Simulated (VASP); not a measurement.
Computed with PBEsol GGA, VASP's PBE PAW potentials (set 64) (plane waves; VASP).

VASP input:

File KPOINTS_OPT:
```
k-points along high-symmetry lines
15
Line-mode
Reciprocal
  0.000000   0.000000   0.000000 ! GAMMA
  0.500000   0.500000   0.000000 ! S

  0.000000   0.000000   0.000000 ! GAMMA
  0.000000   0.000000   0.500000 ! Z

  0.000000   0.000000   0.000000 ! GAMMA
  0.500000   0.000000   0.000000 ! X

  0.000000   0.000000   0.000000 ! GAMMA
  0.000000   0.500000   0.000000 ! Y

  0.000000   0.000000   0.000000 ! GAMMA
  0.500000   0.000000   0.500000 ! U

  0.000000   0.000000   0.000000 ! GAMMA
  0.000000   0.500000   0.500000 ! T

  0.500000   0.500000   0.000000 ! S
  0.500000   0.500000   0.500000 ! R

  0.000000   0.000000   0.500000 ! Z
  0.500000   0.500000   0.500000 ! R
```

**INCAR**
```
# general
SYSTEM =BAs
PREC   =Accurate
ENCUT  =520
LREAL  =.FALSE.   # projection in real space or not
LASPH  =.TRUE.

# electronic loop
EDIFF  =1E-6
NELM   =100
ALGO   =Normal   # blocked Davidson
LMAXMIX=4   # l cut-off of mixed one-centre charges

# smearing
ISMEAR =0   # Gaussian
SIGMA  =0.05   # width (eV)

# functional
GGA    =PS   # PBEsol

# ions
ISIF   =2   # forces and stress, cell fixed

# output
LWAVE  =.TRUE.
LCHARG =.FALSE.
LORBIT =11
```

POSCAR:
```
BAs
1
    4.7731239641     0.0000000000     0.0000000000
    0.0000000000     3.3806398473     0.0000000000
    0.0000000000     0.0000000000     3.3788374536
B As
2 2
Direct
  0.0000000000   0.0000000000   0.0000000000
  0.5000000000   0.5000000000   0.5000000000
  0.2500000000   0.0000000000   0.5000000000
  0.7500000000   0.5000000000   0.0000000000
```

### KPOINTS
```
Automatic mesh
0
Gamma
5 7 7
0 0 0
```

POTCAR, in this order: B As (PBE.64 set). Program: vasp_std.

The resulting files:

### OUTCAR
```
 ion  position               nearest neighbor table
   1  0.000  0.000  0.000-   3 2.07   3 2.07   4 2.07   4 2.07
   2  0.500  0.500  0.500-   4 2.07   4 2.07   3 2.07   3 2.07
   3  0.250  0.000  0.500-   1 2.07   1 2.07   2 2.07   2 2.07
   4  0.750  0.500  0.000-   2 2.07   2 2.07   1 2.07   1 2.07
  LATTYP: Found a simple orthorhombic cell.
 ALAT       =     3.3788374536
 B/A-ratio  =     1.0005334360
 C/A-ratio  =     1.4126527333
 Subroutine PRICEL returns following result:
  LATTYP: Found a body centered orthorhombic cell.
 ALAT       =     3.3788374536
 B/A-ratio  =     1.0005334360
 C/A-ratio  =     1.4126527333
 Subroutine GETGRP returns: Found  4 space group operations
The static configuration has the point symmetry C_2v.
The dynamic configuration has the point symmetry C_2v.
 Subroutine INISYM returns: Found  4 space group operations
 Subroutine IBZKPT returns following result:
 Found     48 irreducible k-points:

 Following reciprocal coordinates:
            Coordinates               Weight
  0.000000  0.000000  0.000000      1.000000
  0.200000  0.000000  0.000000      2.000000
...
```

### OSZICAR
```
       N       E                     dE             d eps       ncg     rms          rms(c)
DAV:   1     0.445784429050E+02    0.44578E+02   -0.69869E+03  1152   0.118E+03
DAV:   2    -0.225103088054E+02   -0.67089E+02   -0.62039E+02  1652   0.171E+02
DAV:   3    -0.255861973505E+02   -0.30759E+01   -0.30479E+01  1504   0.394E+01
DAV:   4    -0.256185171968E+02   -0.32320E-01   -0.32268E-01  1452   0.396E+00
DAV:   5    -0.256190845325E+02   -0.56734E-03   -0.56706E-03  1444   0.461E-01    0.684E+00
DAV:   6    -0.245559154017E+02    0.10632E+01   -0.20426E+00  1368   0.851E+00    0.345E+00
DAV:   7    -0.244219086442E+02    0.13401E+00   -0.35027E-01  1624   0.359E+00    0.124E+00
DAV:   8    -0.244032267316E+02    0.18682E-01   -0.32818E-02  1400   0.128E+00    0.162E-01
DAV:   9    -0.244033804488E+02   -0.15372E-03   -0.14188E-03  1432   0.290E-01    0.677E-02
DAV:  10    -0.244034967841E+02   -0.11634E-03   -0.35218E-04  1420   0.115E-01    0.247E-02
DAV:  11    -0.244034987620E+02   -0.19779E-05   -0.40365E-05  1524   0.471E-02    0.140E-02
DAV:  12    -0.244034981943E+02    0.56767E-06   -0.29992E-06  1360   0.117E-02
   1 F= -.24403498E+02 E0= -.24403498E+02  d E =-.151191E-13
       N       E                     dE             ncg
       N       E                     dE             ncg
       N       E                     dE             ncg
```

File OUTCAR:
```
------------------------ aborting loop because EDIFF is reached ----------------------------------------
  FORCE on cell =-STRESS in cart. coord.  units (eV):
  Direction    XX          YY          ZZ          XY          YZ          ZX
  --------------------------------------------------------------------------------------
  Total        0.0456237     -0.0410547      0.0203578      0.0000000      0.0000000      0.0000000
  in kB        1.3407016     -1.2064356      0.5982358      0.0000000      0.0000000      0.0000000
  external PRESSURE =       0.2441672 kB  Pullay stress =       0.0000000 kB
  volume of cell :       54.52
      direct lattice vectors                 reciprocal lattice vectors
     4.773123964  0.000000000  0.000000000     0.209506396  0.000000000  0.000000000
     0.000000000  3.380639847  0.000000000     0.000000000  0.295801992  0.000000000
     0.000000000  0.000000000  3.378837454     0.000000000  0.000000000  0.295959783
  FREE ENERGIE OF THE ION-ELECTRON SYSTEM (eV)
  ---------------------------------------------------
  free  energy   TOTEN  =       -24.4034981943 eV

  energy  without entropy=      -24.4034981943  energy(sigma->0) =      -24.40349819

 total charge

# of ion       s       p       d       tot
------------------------------------------
    1        0.654   1.170   0.000   1.824
    2        0.654   1.170   0.000   1.824
    3        1.175   1.664   0.088   2.927
    4        1.175   1.664   0.088   2.927
--------------------------------------------------
tot          3.658   5.669   0.176   9.503
```
(Selected blocks of OUTCAR.)

The compound is BAs in the zinc blende structure. This is a bulk cell without vacuum that stands for a (110) film at a nominal in-plane strain of 0 % and 0 %. Its edges are slightly off the cubic ratios, so VASP finds only C_2v symmetry, lower than that of ideal zinc blende.
